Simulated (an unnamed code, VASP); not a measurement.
# Cross-check of ZrSi between VASP and the unnamed code

One calculation is typed for both programs; each brings its own data sets. How far apart do they land? The cell is generated by rule, not measured, and may not be a known phase. The cell is taken from a series of runs on this material, whose earlier steps may have relaxed, scaled, displaced or heated it; both programs get it as it stands.

Main program and level: unnamed code; plane waves, with VASP 6.6.1 beside it; PBEsol.

The structure was built from a prototype and need not be the compound's stable phase.

**1. Set-up**

It takes space group P6_3/mmc (No. 194, hexagonal). The conventional cell has a = 4.586 Å, b = 4.586 Å, c = 5.245 Å, α = 90.00°, β = 90.00°, γ = 120.00°. Zr has 5 Si at 2.62 to 2.65 Å nearest. Si has 5 Zr at 2.62 to 2.65 Å nearest. Farther neighbours are not listed.

**2. VASP: zone-centre phonons, PBEsol**

Second derivatives magnify differences that forces hide, and they need a tight electronic threshold.

Lines of VASP's logs that name or quote its potential files are left out.

INCAR

```
SYSTEM = ZrSi
PREC = Accurate
ENCUT = 500
EDIFF = 1E-08
NELM = 120
ISMEAR = 1
SIGMA = 0.15
LREAL = .FALSE.
ALGO = Normal
GGA = PS
NBANDS = 22
LASPH = .TRUE.
LORBIT = 11
LWAVE = .FALSE.
LCHARG = .FALSE.
ISIF = 2
IBRION = 8
GGA_COMPAT = .FALSE.
KPAR = 2
```

POSCAR

```
ZrSi
1.0
    4.5859149867     -0.0000031115      0.0000000000
   -2.2929547987      3.9715204338      0.0000000000
    0.0000000000      0.0000000000      5.2452497463
Zr Si
2 2
Direct
    0.3333333333      0.6666666667      0.2500000000
    0.6666666667      0.3333333333      0.7500000000
    0.6666666667      0.3333333333      0.2500000000
    0.3333333333      0.6666666667      0.7500000000
```

KPOINTS

```
Automatic mesh
0
Gamma
12 12 6
0 0 0
```

PAW data sets: Zr_sv and Si (PBE family, release 64).

Run with:

```bash
> mpirun -np 2 vasp_std
```

Numbers of over 12 decimals in the logs are rounded to 6 here.

The log of the run:

```text
[banner, memory and clock lines left out]
running    2 mpi-ranks, on    1 nodes
 distrk:  each k-point on    1 cores,    2 groups
 distr:  one band on    1 cores,    1 groups

 POSCAR found type information on POSCAR ZrSi
 POSCAR found :  2 types and       4 ions
|                                                                             |
|               ----> ADVICE to this user running VASP <----                  |
|                                                                             |
|     You enforced a specific xc type in the INCAR file but a different       |
|     [... a line on the potential file left out ...]
|     I HOPE YOU KNOW WHAT YOU ARE DOING!                                     |
|                                                                             |

 LDA part: xc-table for (Slater+PW92), standard interpolation
 POSCAR, INCAR and KPOINTS ok, starting setup
 FFT: planning ... GRIDC
 FFT: planning ... GRID_SOFT
 FFT: planning ... GRID
 WAVECAR not read
 entering main loop
       N       E                     dE             d eps       ncg     rms          rms(c)
DAV:   1     0.239567551542E+03    0.23957E+03   -0.15475E+04  3360   0.131E+03
DAV:   2    -0.128014455868E+02   -0.25237E+03   -0.24265E+03  3986   0.350E+02
DAV:   3    -0.321455993340E+02   -0.19344E+02   -0.18957E+02  6094   0.719E+01
DAV:   4    -0.332236167524E+02   -0.10780E+01   -0.10756E+01  4588   0.166E+01
DAV:   5    -0.332798709559E+02   -0.56254E-01   -0.56250E-01  5218   0.273E+00    0.192E+01
DAV:   6    -0.307239435238E+02    0.25559E+01   -0.78821E+00  4002   0.140E+01    0.678E+00
DAV:   7    -0.306421848564E+02    0.81759E-01   -0.12502E+00  5368   0.480E+00    0.250E+00
DAV:   8    -0.306265303291E+02    0.15655E-01   -0.11803E-01  4180   0.220E+00    0.903E-01
DAV:   9    -0.306251267805E+02    0.14035E-02   -0.13834E-02  4956   0.741E-01    0.163E-01
DAV:  10    -0.306251260225E+02    0.75796E-06   -0.61712E-04  4370   0.159E-01    0.661E-02
DAV:  11    -0.306251541036E+02   -0.28081E-04   -0.13681E-04  4446   0.804E-02    0.259E-02
DAV:  12    -0.306251538986E+02    0.20499E-06   -0.90137E-06  4400   0.206E-02    0.276E-03
DAV:  13    -0.306251540487E+02   -0.15012E-06   -0.40004E-07  4658   0.403E-03    0.122E-03
DAV:  14    -0.306251540162E+02    0.32546E-07   -0.93881E-08  3588   0.186E-03    0.719E-04
DAV:  15    -0.306251540085E+02    0.76311E-08   -0.18975E-08  3528   0.947E-04
   1 F= -.30625154E+02 E0= -.30625323E+02  d E =0.506432E-03
 Linear response reoptimize wavefunctions to high precision
DAV:   1    -0.306251540079E+02    0.60618E-09   -0.11878E-09  2964   0.292E-04
DAV:   2    -0.306251540079E+02   -0.36380E-11   -0.27879E-10  2890   0.108E-04
 Linear response DOF=           4
 Linear response progress:
  Degree of freedom:   1/  4
       N       E                     dE             d eps       ncg     rms          rms(c)
RMM:   1    -0.746068143576E+00   -0.74607E+00    0.32979E+00 14162   0.140E+01
RMM:   2    -0.691703663993E+00    0.54364E-01   -0.28495E-01 21272   0.284E+00    0.221E-01
RMM:   3    -0.694115204753E+00   -0.24115E-02   -0.40705E-02 25542   0.894E-01    0.937E-02
RMM:   4    -0.696443330623E+00   -0.23281E-02   -0.54933E-03 30539   0.314E-01    0.506E-02
RMM:   5    -0.696906554498E+00   -0.46322E-03   -0.10969E-03 31365   0.130E-01    0.238E-02
RMM:   6    -0.696842757141E+00    0.63797E-04   -0.21991E-04 33274   0.594E-02    0.737E-03
RMM:   7    -0.696826769033E+00    0.15988E-04   -0.76798E-05 34218   0.303E-02    0.330E-03
RMM:   8    -0.696808019950E+00    0.18749E-04   -0.27461E-05 33841   0.156E-02    0.603E-04
RMM:   9    -0.696820681926E+00   -0.12662E-04   -0.19063E-05 33523   0.952E-03    0.580E-04
RMM:  10    -0.696818313626E+00    0.23683E-05   -0.14115E-05 34590   0.604E-03    0.314E-04
RMM:  11    -0.696817661256E+00    0.65237E-06   -0.10096E-05 34303   0.424E-03    0.109E-04
RMM:  12    -0.696817786203E+00   -0.12495E-06   -0.89695E-06 34488   0.304E-03    0.901E-05
RMM:  13    -0.696817962553E+00   -0.17635E-06   -0.67644E-06 34427   0.234E-03    0.104E-04
RMM:  14    -0.696817969727E+00   -0.71739E-08   -0.61693E-06 34298   0.188E-03    0.148E-04
RMM:  15    -0.696817982160E+00   -0.12432E-07   -0.51035E-06 32830   0.160E-03    0.451E-05
RMM:  16    -0.696818287777E+00   -0.30562E-06   -0.45255E-06 33710   0.135E-03    0.511E-05
RMM:  17    -0.696818380329E+00   -0.92552E-07   -0.39717E-06 34087   0.117E-03    0.505E-05
RMM:  18    -0.696818290075E+00    0.90254E-07   -0.35378E-06 33921   0.103E-03    0.581E-05
RMM:  19    -0.696818560128E+00   -0.27005E-06   -0.31570E-06 33236   0.923E-04    0.488E-05
 first order change of Fermi-energy  -0.18427E-04
 force on displaced ion       1 direction 1 :  -9.643   0.002   0.000
 Linear response progress:
  Degree of freedom:   2/  4
       N       E                     dE             d eps       ncg     rms          rms(c)
RMM:   1    -0.758318384241E+00   -0.75832E+00    0.40294E+00  4877   0.146E+01
RMM:   2    -0.701632331031E+00    0.56686E-01   -0.29295E-01  6969   0.275E+00    0.196E-01
RMM:   3    -0.703545492444E+00   -0.19132E-02   -0.45620E-02  8340   0.863E-01    0.763E-02
RMM:   4    -0.705744239189E+00   -0.21987E-02   -0.67966E-03  9984   0.301E-01    0.490E-02
RMM:   5    -0.706036984918E+00   -0.29275E-03   -0.13328E-03 10157   0.131E-01    0.227E-02
RMM:   6    -0.705956597692E+00    0.80387E-04   -0.29767E-04 10623   0.577E-02    0.113E-02
RMM:   7    -0.705931599774E+00    0.24998E-04   -0.69500E-05 10942   0.258E-02    0.150E-03
RMM:   8    -0.705945397991E+00   -0.13798E-04   -0.32606E-05 11027   0.137E-02    0.352E-04
RMM:   9    -0.705953327963E+00   -0.79300E-05   -0.26889E-05 10941   0.847E-03    0.364E-04
RMM:  10    -0.705956375849E+00   -0.30479E-05   -0.16420E-05 11171   0.574E-03    0.139E-04
RMM:  11    -0.705961712969E+00   -0.53371E-05   -0.14025E-05 10974   0.429E-03    0.103E-04
RMM:  12    -0.705960011341E+00    0.17016E-05   -0.76420E-06 10964   0.333E-03    0.614E-05
RMM:  13    -0.705960911696E+00   -0.90035E-06   -0.67559E-06 11292   0.268E-03    0.665E-05
RMM:  14    -0.705960728237E+00    0.18346E-06   -0.66774E-06 11250   0.224E-03    0.108E-04
RMM:  15    -0.705961620821E+00   -0.89258E-06   -0.63526E-06 11002   0.192E-03    0.111E-04
RMM:  16    -0.705961993739E+00   -0.37292E-06   -0.36675E-06 11268   0.167E-03    0.117E-04
RMM:  17    -0.705962665729E+00   -0.67199E-06   -0.47881E-06 11226   0.147E-03    0.120E-04
 first order change of Fermi-energy   0.65008E-03
 force on displaced ion       1 direction 3 :   0.000  -0.000 -12.284
 Linear response progress:
  Degree of freedom:   3/  4
       N       E                     dE             d eps       ncg     rms          rms(c)
RMM:   1    -0.252135332373E-01   -0.25214E-01   -0.25103E-02 30813   0.798E-01
RMM:   2    -0.209798321257E-01    0.42337E-02   -0.30161E-03 26908   0.221E-01    0.127E-01
RMM:   3    -0.210675914271E-01   -0.87759E-04   -0.84686E-04 25314   0.125E-01    0.623E-02
RMM:   4    -0.213200352164E-01   -0.25244E-03   -0.31982E-04 27010   0.742E-02    0.178E-02
RMM:   5    -0.213451911327E-01   -0.25156E-04   -0.81945E-05 29133   0.307E-02    0.594E-03
RMM:   6    -0.213772442745E-01   -0.32053E-04   -0.24046E-05 29284   0.146E-02    0.215E-03
RMM:   7    -0.213686762517E-01    0.85680E-05   -0.73677E-06 31064   0.789E-03    0.895E-04
RMM:   8    -0.213718771941E-01   -0.32009E-05   -0.72289E-06 32263   0.431E-03    0.385E-04
RMM:   9    -0.213727375955E-01   -0.86040E-06   -0.18492E-07 33598   0.230E-03    0.195E-04
RMM:  10    -0.213733761361E-01   -0.63854E-06   -0.20994E-06 33548   0.129E-03    0.109E-04
RMM:  11    -0.213729882695E-01    0.38787E-06   -0.35748E-08 33859   0.742E-04    0.349E-05
RMM:  12    -0.213729741722E-01    0.14097E-07   -0.85059E-07 34360   0.444E-04    0.232E-05
RMM:  13    -0.213730182968E-01   -0.44125E-07   -0.68642E-08 34527   0.271E-04    0.829E-06
RMM:  14    -0.213730553145E-01   -0.37018E-07   -0.28388E-07 34080   0.178E-04    0.802E-06
RMM:  15    -0.213730937756E-01   -0.38461E-07   -0.47220E-08 33724   0.128E-04    0.431E-06
RMM:  16    -0.213730658315E-01    0.27944E-07   -0.14253E-07 32778   0.100E-04    0.903E-06
RMM:  17    -0.213730878506E-01   -0.22019E-07   -0.59285E-08 32635   0.839E-05    0.158E-06
RMM:  18    -0.213730948848E-01   -0.70342E-08   -0.10521E-07 33595   0.731E-05    0.874E-07
RMM:  19    -0.213730935655E-01    0.13193E-08   -0.60485E-08 31873   0.668E-05    0.150E-06
 first order change of Fermi-energy  -0.45207E-04
 force on displaced ion       3 direction 1 :  -8.524   0.004   0.000
 Linear response progress:
  Degree of freedom:   4/  4
       N       E                     dE             d eps       ncg     rms          rms(c)
RMM:   1    -0.282168504447E-01   -0.28217E-01   -0.18545E-02 10042   0.866E-01
RMM:   2    -0.233443329694E-01    0.48725E-02   -0.33663E-03  8854   0.230E-01    0.752E-02
RMM:   3    -0.235099404792E-01   -0.16561E-03   -0.97320E-04  8058   0.123E-01    0.381E-02
RMM:   4    -0.237505663778E-01   -0.24063E-03   -0.33148E-04  8936   0.693E-02    0.140E-02
RMM:   5    -0.238075865736E-01   -0.57020E-04   -0.55648E-05  9467   0.337E-02    0.510E-03
RMM:   6    -0.238505777205E-01   -0.42991E-04   -0.14998E-05  9175   0.166E-02    0.224E-03
RMM:   7    -0.238429500287E-01    0.76277E-05   -0.74942E-07 10160   0.824E-03    0.739E-04
RMM:   8    -0.238419158726E-01    0.10342E-05   -0.44942E-06 10487   0.400E-03    0.255E-04
RMM:   9    -0.238439250621E-01   -0.20092E-05   -0.82159E-07 10385   0.207E-03    0.142E-04
RMM:  10    -0.238444223512E-01   -0.49729E-06   -0.93675E-07 10876   0.112E-03    0.583E-05
RMM:  11    -0.238444861862E-01   -0.63835E-07   -0.27082E-07 11019   0.668E-04    0.211E-05
RMM:  12    -0.238444438359E-01    0.42350E-07   -0.89316E-07 11166   0.389E-04    0.221E-05
RMM:  13    -0.238444463592E-01   -0.25233E-08   -0.53638E-07 11544   0.251E-04    0.271E-05
RMM:  14    -0.238444317512E-01    0.14608E-07   -0.55339E-07 11003   0.171E-04    0.360E-05
RMM:  15    -0.238445562976E-01   -0.12455E-06   -0.38833E-07  9867   0.144E-04    0.272E-05
RMM:  16    -0.238446137576E-01   -0.57460E-07   -0.36918E-07 10711   0.112E-04    0.348E-05
RMM:  17    -0.238445841989E-01    0.29559E-07   -0.30879E-07 10481   0.932E-05    0.312E-05
 first order change of Fermi-energy  -0.10615E-02
 force on displaced ion       3 direction 3 :   0.000   0.000 -11.160
 Linear response finished
```

OUTCAR, selected parts (step 2):

```text
ion  position               nearest neighbor table
   1  0.333  0.667  0.250-   4 2.62   4 2.62   3 2.65   3 2.65   3 2.65   2 3.73   2 3.73   2 3.73
                             2 3.73   2 3.73   2 3.73
   2  0.667  0.333  0.750-   3 2.62   3 2.62   4 2.65   4 2.65   4 2.65   1 3.73   1 3.73   1 3.73
                             1 3.73   1 3.73   1 3.73
   3  0.667  0.333  0.250-   2 2.62   2 2.62   1 2.65   1 2.65   1 2.65
   4  0.333  0.667  0.750-   1 2.62   1 2.62   2 2.65   2 2.65   2 2.65

  LATTYP: Found a hexagonal cell.
 ALAT       =     4.5859149867
 C/A-ratio  =     1.1437738732

 Subroutine GETGRP returns: Found 24 space group operations
 (whereof 12 operations were pure point group operations)

The static configuration has the point symmetry D_3d.
 The point group associated with its full space group is D_6h.

 Found     76 irreducible k-points:

   k-points           NKPTS =     76   k-points in BZ     NKDIM =     76   number of bands    NBANDS=     22

   dimension x,y,z NGX =    36 NGY =   36 NGZ =   40
   dimension x,y,z NGXF=    72 NGYF=   72 NGZF=   80

   ENCUT  =  500.0 eV  36.75 Ry    6.06 a.u.   8.36  8.36  9.56*2*pi/ulx,y,z

   NELECT =      32.0000    total number of electrons

 k-points in reciprocal lattice and weights: Automatic mesh
   0.00000000  0.00000000  0.00000000       0.001
   0.08333333  0.00000000  0.00000000       0.007
   0.16666667  0.00000000  0.00000000       0.007
   0.25000000 -0.00000000  0.00000000       0.007
   0.33333333  0.00000000  0.00000000       0.007
   0.41666667  0.00000000  0.00000000       0.007
   0.50000000 -0.00000000  0.00000000       0.003
   0.08333333  0.08333333  0.00000000       0.007
   0.16666667  0.08333333  0.00000000       0.014
[...]
0.33333333  0.25000000  0.50000000       0.014
   0.33333333  0.33333333  0.50000000       0.002

 average (electrostatic) potential at core
       1 -77.3875       2 -77.3875       3 -81.9416       4 -81.9416

  Total        0.0635822      0.0635822      0.1077723      0.0000000      0.0000000     -0.0000000
  in kB        1.0663440      1.0663440      1.8074602      0.0000000      0.0000000     -0.0000000
  external PRESSURE =       1.3133827 kB  Pullay stress =       0.0000000 kB

  energy-cutoff  :      500.00
  volume of cell :       95.53
      direct lattice vectors                 reciprocal lattice vectors
     4.585914987 -0.000003112  0.000000000     0.218059078  0.125896270  0.000000000
    -2.292954799  3.971520434  0.000000000     0.000000171  0.251792836  0.000000000
     0.000000000  0.000000000  5.245249746     0.000000000  0.000000000  0.190648691

 POSITION                                       TOTAL-FORCE (eV/Angst)
 -----------------------------------------------------------------------------------
      0.00000      2.64768      1.31131        -0.000000     -0.000000      0.000000
      2.29296      1.32384      3.93394         0.000000      0.000000      0.000000
      2.29296      1.32384      1.31131         0.000000      0.000000      0.000000
      0.00000      2.64768      3.93394         0.000000      0.000000      0.000000
 -----------------------------------------------------------------------------------
    total drift:                               -0.000000      0.000000     -0.000000

 Eigenvectors and eigenvalues of the dynamical matrix
 ----------------------------------------------------

   1 f  =   11.464079 THz    72.030933 2PiTHz  382.400517 cm-1    47.411600 meV
             X         Y         Z           dx          dy          dz
      0.000002  2.647679  1.311312     0.000000    0.000000   -0.328241
      2.292958  1.323838  3.933937     0.000000    0.000000    0.328241
      2.292958  1.323838  1.311312    -0.000000   -0.000000   -0.626305
      0.000002  2.647679  3.933937    -0.000000   -0.000000    0.626305

   2 f  =   10.759150 THz    67.601734 2PiTHz  358.886620 cm-1    44.496250 meV
             X         Y         Z           dx          dy          dz
      0.000002  2.647679  1.311312     0.000000   -0.000000    0.344032
      2.292958  1.323838  3.933937     0.000000   -0.000000    0.344032
      2.292958  1.323838  1.311312    -0.000000    0.000000   -0.617772
      0.000002  2.647679  3.933937    -0.000000    0.000000   -0.617772

   3 f  =    9.907218 THz    62.248885 2PiTHz  330.469214 cm-1    40.972942 meV
             X         Y         Z           dx          dy          dz
      0.000002  2.647679  1.311312    -0.336148   -0.068814    0.000000
      2.292958  1.323838  3.933937    -0.336148   -0.068814   -0.000000
      2.292958  1.323838  1.311312     0.605717    0.123999   -0.000000
      0.000002  2.647679  3.933937     0.605717    0.123999   -0.000000

   4 f  =    9.907218 THz    62.248885 2PiTHz  330.469214 cm-1    40.972942 meV
             X         Y         Z           dx          dy          dz
      0.000002  2.647679  1.311312    -0.068814    0.336148   -0.000000
      2.292958  1.323838  3.933937    -0.068814    0.336148   -0.000000
      2.292958  1.323838  1.311312     0.123999   -0.605717   -0.000000
      0.000002  2.647679  3.933937     0.123999   -0.605717   -0.000000

   5 f  =    9.284419 THz    58.335722 2PiTHz  309.694869 cm-1    38.397253 meV
             X         Y         Z           dx          dy          dz
      0.000002  2.647679  1.311312    -0.296122   -0.060625   -0.000000
      2.292958  1.323838  3.933937     0.296122    0.060625    0.000000
      2.292958  1.323838  1.311312     0.626257    0.128213    0.000000
      0.000002  2.647679  3.933937    -0.626257   -0.128213    0.000000

   6 f  =    9.284419 THz    58.335722 2PiTHz  309.694869 cm-1    38.397253 meV
             X         Y         Z           dx          dy          dz
      0.000002  2.647679  1.311312     0.060625   -0.296122   -0.000000
      2.292958  1.323838  3.933937    -0.060625    0.296122    0.000000
      2.292958  1.323838  1.311312    -0.128213    0.626257   -0.000000
      0.000002  2.647679  3.933937     0.128213   -0.626257   -0.000000

   7 f  =    3.958380 THz    24.871233 2PiTHz  132.037335 cm-1    16.370536 meV
             X         Y         Z           dx          dy          dz
      0.000002  2.647679  1.311312    -0.626261   -0.128191   -0.000000
      2.292958  1.323838  3.933937     0.626261    0.128191    0.000000
      2.292958  1.323838  1.311312    -0.296124   -0.060615    0.000000
      0.000002  2.647679  3.933937     0.296124    0.060615   -0.000000

   8 f  =    3.958380 THz    24.871233 2PiTHz  132.037335 cm-1    16.370536 meV
             X         Y         Z           dx          dy          dz
      0.000002  2.647679  1.311312     0.128191   -0.626261    0.000000
      2.292958  1.323838  3.933937    -0.128191    0.626261   -0.000000
      2.292958  1.323838  1.311312     0.060615   -0.296124   -0.000000
      0.000002  2.647679  3.933937    -0.060615    0.296124    0.000000

   9 f  =    3.587515 THz    22.541022 2PiTHz  119.666620 cm-1    14.836763 meV
             X         Y         Z           dx          dy          dz
      0.000002  2.647679  1.311312    -0.000000    0.000000    0.626305
      2.292958  1.323838  3.933937     0.000000   -0.000000   -0.626305
      2.292958  1.323838  1.311312    -0.000000    0.000000   -0.328241
      0.000002  2.647679  3.933937     0.000000   -0.000000    0.328241

  10 f/i=    0.000753 THz     0.004732 2PiTHz    0.025123 cm-1     0.003115 meV
             X         Y         Z           dx          dy          dz
      0.000002  2.647679  1.311312    -0.455130   -0.418481   -0.000000
      2.292958  1.323838  3.933937    -0.455130   -0.418481   -0.000000
      2.292958  1.323838  1.311312    -0.252578   -0.232240   -0.000000
      0.000002  2.647679  3.933937    -0.252578   -0.232240   -0.000000

  11 f/i=    0.000753 THz     0.004732 2PiTHz    0.025123 cm-1     0.003115 meV
             X         Y         Z           dx          dy          dz
      0.000002  2.647679  1.311312     0.418481   -0.455130   -0.000000
      2.292958  1.323838  3.933937     0.418481   -0.455130   -0.000000
      2.292958  1.323838  1.311312     0.232240   -0.252578   -0.000000
      0.000002  2.647679  3.933937     0.232240   -0.252578   -0.000000

  12 f/i=    0.016708 THz     0.104982 2PiTHz    0.557333 cm-1     0.069100 meV
             X         Y         Z           dx          dy          dz
      0.000002  2.647679  1.311312     0.000000    0.000000   -0.617772
      2.292958  1.323838  3.933937     0.000000    0.000000   -0.617772
      2.292958  1.323838  1.311312     0.000000    0.000000   -0.344032
      0.000002  2.647679  3.933937     0.000000    0.000000   -0.344032

 ELASTIC MODULI CONTR FROM IONIC RELAXATION (kBar)
 Direction    XX          YY          ZZ          XY          YZ          ZX
 --------------------------------------------------------------------------------
 XX        -554.9340    554.9340      0.0000     -0.0000     -0.0000     -0.0000
 YY         554.9340   -554.9340     -0.0000     -0.0000      0.0000      0.0000
 ZZ           0.0000     -0.0000     -0.0000      0.0000      0.0000      0.0000
 XY          -0.0000     -0.0000      0.0000   -554.9340      0.0000      0.0000
 YZ          -0.0000      0.0000      0.0000      0.0000     -0.0000     -0.0000
 ZX          -0.0000      0.0000      0.0000      0.0000     -0.0000     -0.0000
 --------------------------------------------------------------------------------
```

(Part 1 of 2 ends here.)

[Lines on the potential files, build, host, timing and source positions are cut from VASP's logs without a mark.]

[Logs are printed without paths, hosts, clocks, repeated set-up lines and the standing remarks that a program may print on its own settings, such as how far it seeks lower states.]

[Hosts, paths, dates, database ids (printed as entryN), source tags and the programs' standing remarks are cut or masked in the printed files.]

[VASP runs that did not converge can be left out without a line of their own.]
